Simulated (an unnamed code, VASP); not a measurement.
## PbF2 (fluorite PbF2): VASP beside the unnamed code

Aim: how closely do two programs agree when they are given the same cell, functional and k mesh? The cell is taken from a series of runs on this material, whose earlier steps may have relaxed, scaled, displaced or heated it; both programs get it as it stands.

Main program and level: unnamed code; plane waves, with VASP 6.6.1 beside it; HSE06.

### Step 1. The starting structure

Symmetry: Fm-3m, No. 225, cubic system. The conventional cell has a = 5.940 Å, b = 5.940 Å, c = 5.940 Å, α = 90.00°, β = 90.00°, γ = 90.00°. Nearest to Pb lie 8 F at 2.57 Å. Nearest to F lie 4 Pb at 2.57 Å. Farther neighbours and most contacts between anions are not listed.

### Step 2. VASP: single point, HSE06

A single point takes one fixed geometry, so differences don't come from the geometry; what else differs is listed under the comparison.

Lines of VASP's logs that name or quote its potential files are left out.

The run reads the wave functions of an earlier VASP run, which isn't shown here.

INCAR reads:

```
SYSTEM = PbF2
PREC = Accurate
ENCUT = 520
EDIFF = 1E-06
NELM = 100
ISMEAR = 0
SIGMA = 0.01
LREAL = .FALSE.
ALGO = Normal
LHFCALC = .TRUE.
AEXX = 0.25
GGA = PE
HFSCREEN = 0.208
LASPH = .TRUE.
NBANDS = 20
PRECFOCK = Fast
LORBIT = 11
LWAVE = .FALSE.
LCHARG = .FALSE.
KPAR = 8
ISIF = 2
```

POSCAR reads:

```
PbF2
1.0
    0.0000000000      2.9700000000      2.9700000000
    2.9700000000      0.0000000000      2.9700000000
    2.9700000000      2.9700000000      0.0000000000
Pb F
1 2
Direct
    0.0000000000      0.0000000000      0.0000000000
    0.2500000000      0.2500000000      0.2500000000
    0.7500000000      0.7500000000      0.7500000000
```

KPOINTS reads:

```
Automatic mesh
0
Gamma
6 6 6
0 0 0
```

PAW data sets: Pb_d and F (PBE family, release 64).

Launch:

```sh
mpirun -np 8 vasp_std
```

Numbers of over 12 decimals in the logs are rounded to 6 here.

The program printed:

```text
[banner, memory and clock lines left out]
running    8 mpi-ranks, on    1 nodes
 distrk:  each k-point on    1 cores,    8 groups
 distr:  one band on    1 cores,    1 groups

 POSCAR found type information on POSCAR PbF
 POSCAR found :  2 types and       3 ions
|                                                                             |
|           W    W    AA    RRRRR   N    N  II  N    N   GGGG   !!!           |
|           W    W   A  A   R    R  NN   N  II  NN   N  G    G  !!!           |
|           W    W  A    A  R    R  N N  N  II  N N  N  G       !!!           |
|           W WW W  AAAAAA  RRRRR   N  N N  II  N  N N  G  GGG   !            |
|           WW  WW  A    A  R   R   N   NN  II  N   NN  G    G                |
|           W    W  A    A  R    R  N    N  II  N    N   GGGG   !!!           |
|                                                                             |
|     For optimal performance we recommend to set                             |
|       NCORE = 2 up to number-of-cores-per-socket                            |
|     NCORE specifies how many cores store one orbital (NPAR=cpu/NCORE).      |
|     This setting can greatly improve the performance of VASP for DFT.       |
|     The default, NCORE=1 might be grossly inefficient on modern             |
|     multi-core architectures or massively parallel machines. Do your        |
|     Unfortunately you need to use the default for GW and RPA                |
|     calculations (for HF NCORE is supported but not extensively tested      |
|     yet).                                                                   |
|                                                                             |

 LDA part: xc-table for (Slater+PW92), standard interpolation
 found WAVECAR, reading the header
 POSCAR, INCAR and KPOINTS ok, starting setup
 FFT: planning ... GRIDC
 FFT: planning ... GRID_SOFT
 FFT: planning ... GRID
 reading WAVECAR
 the WAVECAR file was read successfully
 initial charge from wavefunction
 entering main loop
       N       E                     dE             d eps       ncg     rms          rms(c)
DAV:   1    -0.178458335968E+02   -0.17846E+02   -0.89818E-01   800   0.952E+00    0.863E-01
DAV:   2    -0.178369295399E+02    0.89041E-02   -0.79608E-02   716   0.219E+00    0.402E-01
DAV:   3    -0.178354945381E+02    0.14350E-02   -0.15447E-02   772   0.101E+00    0.305E-01
DAV:   4    -0.178348812773E+02    0.61326E-03   -0.66345E-04   732   0.314E-01    0.171E-01
DAV:   5    -0.178346095271E+02    0.27175E-03   -0.39961E-04   688   0.218E-01    0.792E-02
DAV:   6    -0.178345412994E+02    0.68228E-04   -0.38064E-05   680   0.752E-02    0.441E-02
DAV:   7    -0.178345173341E+02    0.23965E-04   -0.15769E-05   728   0.413E-02    0.269E-02
DAV:   8    -0.178345117571E+02    0.55770E-05   -0.60939E-06   676   0.243E-02    0.165E-02
DAV:   9    -0.178345106472E+02    0.11099E-05   -0.12629E-06   508   0.135E-02    0.963E-03
DAV:  10    -0.178345106379E+02    0.92668E-08   -0.50807E-07   488   0.863E-03
   1 F= -.17834511E+02 E0= -.17834511E+02  d E =-.126979E-21
```

OUTCAR, selected parts (step 2):

```text
ion  position               nearest neighbor table
   1  0.000  0.000  0.000-   3 2.57   3 2.57   3 2.57   2 2.57   2 2.57   2 2.57   3 2.57   2 2.57

  LATTYP: Found a face centered cubic cell.
 ALAT       =     5.9400000000

 Subroutine GETGRP returns: Found 48 space group operations
 (whereof 48 operations were pure point group operations)

The static configuration has the point symmetry O_h .

 Found     16 irreducible k-points:

   k-points           NKPTS =     16   k-points in BZ     NKDIM =    216   number of bands    NBANDS=     20

   dimension x,y,z NGX =    32 NGY =   32 NGZ =   32
   dimension x,y,z NGXF=    64 NGYF=   64 NGZF=   64

   ENCUT  =  520.0 eV  38.22 Ry    6.18 a.u.   7.81  7.81  7.81*2*pi/ulx,y,z

   NELECT =      28.0000    total number of electrons

 k-points in reciprocal lattice and weights: Automatic mesh
   0.00000000  0.00000000  0.00000000       0.005
   0.16666667  0.00000000  0.00000000       0.037
   0.33333333  0.00000000  0.00000000       0.037
   0.50000000  0.00000000  0.00000000       0.019
   0.16666667  0.16666667  0.00000000       0.028
   0.33333333  0.16666667  0.00000000       0.111
   0.50000000  0.16666667  0.00000000       0.111
  -0.33333333  0.16666667  0.00000000       0.111
  -0.16666667  0.16666667  0.00000000       0.056
[...]
-0.33333333  0.33333333  0.16666667       0.111
  -0.33333333  0.50000000  0.16666667       0.056

  exchange ACFDT corr.  =         0.00000000  see jH, gK, PRB 81, 115126

 average (electrostatic) potential at core
       1 -87.4361       2 -67.9992       3 -67.9992

 E-fermi :   0.9118

 k-point     1 :       0.0000    0.0000    0.0000
  band No.  band energies     occupation
    ...
     10      -2.2193      2.00000
     11      -2.2192      2.00000
     12      -1.6814      2.00000
     13      -1.6814      2.00000
     14      -1.6813      2.00000
     15       9.0688      0.00000
     16       9.0688      0.00000
     17       9.0688      0.00000
     18      12.8124      0.00000
     19      17.5593      0.00000
    ...

 k-point     2 :       0.1667    0.0000    0.0000
  band No.  band energies     occupation
    ...
     10      -2.2634      2.00000
     11      -2.2633      2.00000
     12      -1.7281      2.00000
     13      -1.7280      2.00000
     14      -0.8203      2.00000
     15       8.1912      0.00000
     16       9.2978      0.00000
     17       9.2978      0.00000
     18      14.3031      0.00000
     19      16.9296      0.00000
    ...

 k-point     3 :       0.3333    0.0000    0.0000
  band No.  band energies     occupation
    ...
     10      -2.3487      2.00000
     11      -2.3486      2.00000
     12      -1.8219      2.00000
     13      -1.8219      2.00000
     14       0.2962      2.00000
     15       7.3705      0.00000
     16       9.7716      0.00000
     17       9.7717      0.00000
     18      15.5165      0.00000
     19      16.3150      0.00000
    ...

  Total        0.1151863      0.1151863      0.1151863      0.0000000     -0.0000000      0.0000000
  in kB        3.5221837      3.5221837      3.5221837      0.0000000     -0.0000000      0.0000000
  external PRESSURE =       3.5221837 kB  Pullay stress =       0.0000000 kB

  energy-cutoff  :      520.00
  volume of cell :       52.40
      direct lattice vectors                 reciprocal lattice vectors
     0.000000000  2.970000000  2.970000000    -0.168350168  0.168350168  0.168350168
     2.970000000  0.000000000  2.970000000     0.168350168 -0.168350168  0.168350168
     2.970000000  2.970000000  0.000000000     0.168350168  0.168350168 -0.168350168

 POSITION                                       TOTAL-FORCE (eV/Angst)
 -----------------------------------------------------------------------------------
      0.00000      0.00000      0.00000         0.000000     -0.000000      0.000000
      1.48500      1.48500      1.48500        -0.000000     -0.000000     -0.000000
      4.45500      4.45500      4.45500         0.000000      0.000000      0.000000
 -----------------------------------------------------------------------------------
    total drift:                               -0.000000     -0.000001     -0.000001

  FREE ENERGIE OF THE ION-ELECTRON SYSTEM (eV)
  ---------------------------------------------------
  free  energy   TOTEN  =       -17.8345106379 eV

  energy  without entropy=      -17.8345106379  energy(sigma->0) =      -17.83451064

 total charge
# of ion       s       p       d       tot
------------------------------------------
    1        1.592   0.238   9.867  11.697
    2        1.749   4.367   0.000   6.116
    3        1.749   4.367   0.000   6.116
--------------------------------------------------
tot          5.089   8.972   9.867  23.928

[... 3 further parts left out ...]
```

The run ends at a pressure of 0.35 GPa.

### Step 3. The unnamed code: single point, HSE06

The unnamed code runs on its default PAW (the set named soft_2) files.

The same cell, functional and mesh now go to the unnamed code, which takes its cutoff from its data sets.

input.yaml reads:

```yaml
crystal:
  lattice:
    - [0.0, 2.97, 2.97]
    - [2.97, 0.0, 2.97]
    - [2.97, 2.97, 0.0]
  atoms:
    - { symbol: Pb, position: [0.0, 0.0, 0.0] }
    - { symbol: F, position: [0.25, 0.25, 0.25] }
    - { symbol: F, position: [0.75, 0.75, 0.75] }
kpoints:
  mp_grid: { grid: [6, 6, 6] }
hamiltonian:
  xc: hse06
scf:
  occupations: { method: fixed }
  convergence: { dr2_threshold: 1.0e-08 }
output:
  eigenvalues: true
checkpoint:
  write: bulk-hse.run
  compress: false
  write_wavefunctions: false
```

Launch:

```sh
dft run input.yaml --threads 4 --pin off --max-ram 12288MiB --backend cpu --events-out ev --progress --plain --runs-dir out
```

The program printed:

```text
Engine: dft, aarch64-unknown-linux-gnu
Pseudopotentials: kind: paw
Pseudopotential: Pb, paw, valence charge 14, recommended cutoff 420 eV (normal), Pb.paw
Pseudopotential: F, paw, valence charge 7, recommended cutoff 420 eV (normal), F.paw
Functional definition: HSE06
  parameter a = 0.25
  parameter omega = 0.11/bohr
  exchange = pbe_x - a*pbe_x_sr(omega) + a*exact_x_sr(omega)
  correlation = pbe_c
davidson cushion auto → on  (no smearing: the cushion is to keep the highest requested band from converging to the state above it; pin scf.eigensolver.cushion to override)
Crystal: 3 atoms, lattice volume = 52.396 Å³
Basis set: ecut = 420 eV, 965 PW (Γ)
Bands: 18, of which v1, the nominal top of the filled ones, is band 14 counted from 1 (13 counted from 0)
Symmetry: 48 space group operations
Space group: Fm-3m (ITA 225), of the structure as read, at distance tolerance 3.7e-5 Å
k-points: 16 of 216
Non-local potential: Pb, projectors of the file, l = 0: 2, l = 1: 2, l = 2: 2, l = 3: 2
Non-local potential: F, projectors of the file, l = 0: 2, l = 1: 2, l = 2: 1
PAW form: soft (Blöchl's): semilocal exchange-correlation on the pseudo side does not see the compensation charge
PAW frozen core: Pb, regenerated for the run's functional, and the local potential with it (the file was generated under x = pbe(κ = 0.804, μ = 0.219515), c = pbe(β = 0.066725))
PAW frozen core: F, regenerated for the run's functional, and the local potential with it (the file was generated under x = pbe(κ = 0.804, μ = 0.219515), c = pbe(β = 0.066725))
PAW one-centre angular grid: Pb, 590 points (default); XC on 64 Gauss nodes
PAW one-centre angular grid: F, 110 points (default); XC on 64 Gauss nodes
Initial density: superposition of atomic densities (neutral atoms: chi_scale 0, normalization atom), corrected by the library's trained network
Initial wavefunctions: pseudopotential atomic-orbital guess
Functional: x = pbe(κ = 0.804, μ = 0.219515), c = pbe(β = 0.066725), warm-up for x = pbe(κ = 0.804, μ = 0.219515) + 0.25 (exact − pbe) at short range (hse, ω = 0.207870 Å⁻¹), c = pbe(β = 0.066725); HSE06 as pw.x's `hse` composes it (authors' and Libxc's form: `xc: wpbeh`)
SCF iter   1: F=—  HF=-13524.702043 eV  |F-HF|=—  |Δ(HF+E_count)|=         —  Δρ=7.72e-4  dr2=1.99e-4  ethr=1.77e-3  ⟨swp⟩=2.0  Hψ=1942  notcnv=0
preconditioner: auto → none  [insulator: Δε(μ)=4.436 eV  Ē_g=17.145 eV  n_scr=14 (ndim 8)  ℏωp=27.1 eV  f_vac=0.132]
SCF iter   2: F=-13524.702288 eV  HF=-13524.702241 eV  |F-HF|=4.65e-5  |Δ(HF+E_count)|=   1.98e-4  Δρ=4.26e-4  dr2=3.99e-5  ethr=7.12e-7  ⟨swp⟩=5.2  Hψ=994  notcnv=0  defer=8
SCF 1 stopped early in 2 iterations: F = -13524.702288 eV  dr2 = 3.99e-5
  greatest PAW one-centre occupation: 0.983 electrons in one spin orbital (limit 2), on the Pb atom at site 0 (counted from 0), in its partial waves of l = 2
Initial density: handed on by an earlier stage of this run
Initial wavefunctions: those handed on with the density
Functional: x = pbe(κ = 0.804, μ = 0.219515) + 0.25 (exact − pbe) at short range (hse, ω = 0.207870 Å⁻¹), c = pbe(β = 0.066725); HSE06 as pw.x's `hse` composes it (authors' and Libxc's form: `xc: wpbeh`)
Exchange kernel: α = 0.2500, screened, ω = 0.2079 Å⁻¹, Wigner–Seitz truncation, v(0) = 1046.7908 eV·Å³, q-mesh 6×6×6, nearest image of the exchange supercell L = 25.20 Å, pair-density grid 18×18×18, without the augmentation charges, whose exchange is taken in its separable form by FFT convolution over the k-point mesh (sized by the pseudopotential files, 24×24×24 at the most), smooth part of the exact exchange by density-matrix convolution
Frozen-core exchange: fock
SCF iter   1: F=—  HF=-13527.746486 eV  |F-HF|=—  |Δ(HF+E_count)|=         —  Δρ=1.16e-2  dr2=8.11e-2  ethr=1.43e-6  ⟨swp⟩=7.1  Hψ=1527  notcnv=0
preconditioner: auto → none  [insulator: Δε(μ)=5.857 eV  Ē_g=19.633 eV  n_scr=14 (ndim 8)  ℏωp=27.1 eV  f_vac=0.132]
SCF iter   2: F=—  HF=-13527.725125 eV  |F-HF|=—  |Δ(HF+E_count)|=   2.14e-2  Δρ=8.33e-3  dr2=1.40e-2  ethr=1.43e-6  ⟨swp⟩=5.2  Hψ=1271  notcnv=0
SCF iter   3: F=—  HF=-13527.729880 eV  |F-HF|=—  |Δ(HF+E_count)|=   4.76e-3  Δρ=2.82e-3  dr2=2.70e-3  ethr=1.43e-6  ⟨swp⟩=4.0  Hψ=1093  notcnv=0
SCF iter   4: F=—  HF=-13527.728911 eV  |F-HF|=—  |Δ(HF+E_count)|=   9.70e-4  Δρ=1.07e-3  dr2=4.97e-4  ethr=1.43e-6  ⟨swp⟩=3.0  Hψ=776  notcnv=0
SCF iter   5: F=—  HF=-13527.729429 eV  |F-HF|=—  |Δ(HF+E_count)|=   5.19e-4  Δρ=7.93e-4  dr2=2.58e-4  ethr=1.38e-6  ⟨swp⟩=3.3  Hψ=800  notcnv=0
iter 6 solved again at ethr=2.11e-9 eV; its pass at ethr=8.64e-7 eV (dr2=5.91e-7 eV) is discarded
SCF iter   6: F=-13527.729354 eV  HF=-13527.729354 eV  |F-HF|=1.08e-7  |Δ(HF+E_count)|=   7.51e-5  Δρ=5.00e-5  dr2=6.27e-7  ethr=2.11e-9  ⟨swp⟩=4.8  Hψ=1757  notcnv=0
SCF 2 stopped early in 6 iterations: F = -13527.729354 eV  dr2 = 6.27e-7
  greatest PAW one-centre occupation: 0.984 electrons in one spin orbital (limit 2), on the Pb atom at site 0 (counted from 0), in its partial waves of l = 2
hybrid outer 1: dexx = +1.001e-2 eV, tail = 1.91e-5 eV
Exchange kernel: α = 0.2500, screened, ω = 0.2079 Å⁻¹, Wigner–Seitz truncation, v(0) = 1046.7908 eV·Å³, q-mesh 6×6×6, nearest image of the exchange supercell L = 25.20 Å, pair-density grid 18×18×18, without the augmentation charges, whose exchange is taken in its separable form by FFT convolution over the k-point mesh (sized by the pseudopotential files, 24×24×24 at the most), smooth part of the exact exchange by density-matrix convolution
Frozen-core exchange: fock
SCF iter   1: F=—  HF=-13527.729336 eV  |F-HF|=—  |Δ(HF+E_count)|=         —  Δρ=6.03e-5  dr2=1.31e-6  ethr=3.41e-7  ⟨swp⟩=3.0  Hψ=673  notcnv=0
preconditioner: auto → none  [insulator: Δε(μ)=5.768 eV  Ē_g=19.527 eV  n_scr=14 (ndim 8)  ℏωp=27.1 eV  f_vac=0.138]
iter 2 solved again at ethr=2.49e-10 eV; its pass at ethr=4.52e-9 eV (dr2=6.97e-8 eV) is discarded
SCF iter   2: F=—  HF=-13527.729336 eV  |F-HF|=—  |Δ(HF+E_count)|=   1.59e-7  Δρ=2.39e-5  dr2=8.17e-8  ethr=2.49e-10  ⟨swp⟩=2.0  Hψ=1633  notcnv=0
SCF iter   3: F=—  HF=-13527.729336 eV  |F-HF|=—  |Δ(HF+E_count)|=   2.35e-7  Δρ=6.43e-6  dr2=1.12e-8  ethr=2.49e-10  ⟨swp⟩=4.0  Hψ=973  notcnv=0
SCF iter   4: F=-13527.729336 eV  HF=-13527.729336 eV  |F-HF|=1.27e-10  |Δ(HF+E_count)|=   1.37e-9  Δρ=1.41e-6  dr2=5.09e-10  ethr=3.87e-11  ⟨swp⟩=3.0  Hψ=720  notcnv=0
SCF 3 converged in 4 iterations: F = -13527.729336 eV  dr2 = 5.09e-10
hybrid outer 2: dexx = +2.128e-7 eV, tail = 7.93e-9 eV, Δε = 2.34e-3 eV (about 5.70e-5 eV left of the loop's levels)
hybrid SCF converged: 2 outer / 10 inner (+2 warm-up), last move |dexx| = 2.13e-7 eV, tail = 7.93e-9 eV
Stability not checked: this state was not tested for a lower state beside it, because the functional holds exact exchange (a hybrid, or Hartree-Fock), whose exchange loop this test does not read (fock_operator; see scf.lower_state_search)
Free energy (F): -13527.729336 eV
Frozen-core exchange: fock
Harris-Foulkes:  -13527.729336 eV  (|F-HF|=1.27e-10)
Internal energy: -13527.729336 eV  (E = F + TS)
E sigma→0 (E₀):  -13527.729336 eV
Fermi energy:    3.960848 eV
--- Per-component energies (eV) ---
  E_band       = -178.967619
  E_kinetic    = 701.950100
  E_local      = -2265.844115  (includes V_loc(G=0)·N_el)
  E_nonlocal   = 494.212074
  E_hartree    = 874.604488
  E_xc         = -304.502165
  E_vxc        = -269.160499  (∫ρ·V_xc dr)
  E_exx        = -84.488543  (= α·E_x^exact, valence–valence)
  E_paw        = -10799.622314  (= ΣΔE_a)
  E_vpaw       = -420.361975  (= ΣTr[D̂ρ^β])
  E_aug_tail   = 0.004099  (compensation charges beyond the density's cutoff)
  E_ewald      = -2144.313477
  E_core_change = 0.270516  (= ΣΔE_core)
  E_smearing   = -0.000000  (= −TS)
  E_closure    = 0.000000  (closes the sum)
  Σ components = -13527.729336   (vs F -13527.729336, Δ=0.00e0)
--- Band table (eV; the first three rows and the last of 16) ---
  k-point 0: bands = [... 10 lower, 0.8915, 1.4255, 1.4255, 1.4255, 12.1830, 12.1830, 12.1830, 15.9371]
  k-point 1: bands = [... 10 lower, 0.8467, 1.3793, 1.3793, 2.2898, 11.3079, 12.4116, 12.4116, 17.4236]
  k-point 2: bands = [... 10 lower, 0.7607, 1.2865, 1.2865, 3.4075, 10.4871, 12.8845, 12.8845, 18.6293]
  k-point 15: bands = [... 10 lower, 1.2599, 1.8027, 1.9128, 3.9608, 10.5759, 12.3165, 12.9681, 15.1981]
```

The job ended after 7.9 s (4 threads of Arm Neoverse V1, shared host; peak memory 1.6 GiB).

### Step 4. Side by side

Known differences besides the potentials themselves: exact exchange at q = 0 is treated differently, which shows on coarse meshes; VASP keeps PBE cores, the unnamed code makes them for the functional; fixed occupations in the unnamed code, narrow Gaussian smearing in VASP; the cutoff is 420 eV in the unnamed code and 520 eV in VASP; VASP takes a coarser grid for exact exchange (PRECFOCK = Fast). Total energies have different zeros and are not compared.

The two programs side by side:

```csv
quantity,unnamed code,VASP,difference
gap on the k mesh (eV),5.768,5.761,+0.008
```

A gap on the mesh is an upper bound, since the band edges may lie between its points; neither run holds spin-orbit coupling, which can move the band edges of a compound of Pb.

### Step 5. What came out

```
difference in gap on the k mesh (single point, HSE06) : 0.0075 eV
```

The difference in gap on the k mesh is 0.0075 eV (single point, HSE06), within the 0.08 eV picked in this series as the mark of a large difference. How closely two codes agree says nothing of how well the functional describes the real material.

[Lines on the potential files, build, host, timing and source positions are cut from VASP's logs without a mark.]

[Logs are printed without paths, hosts, clocks, repeated set-up lines and the standing remarks that a program may print on its own settings, such as how far it seeks lower states.]

[Hosts, paths, dates, database ids (printed as entryN), source tags and the programs' standing remarks are cut or masked in the printed files.]

[VASP runs that did not converge can be left out without a line of their own.]
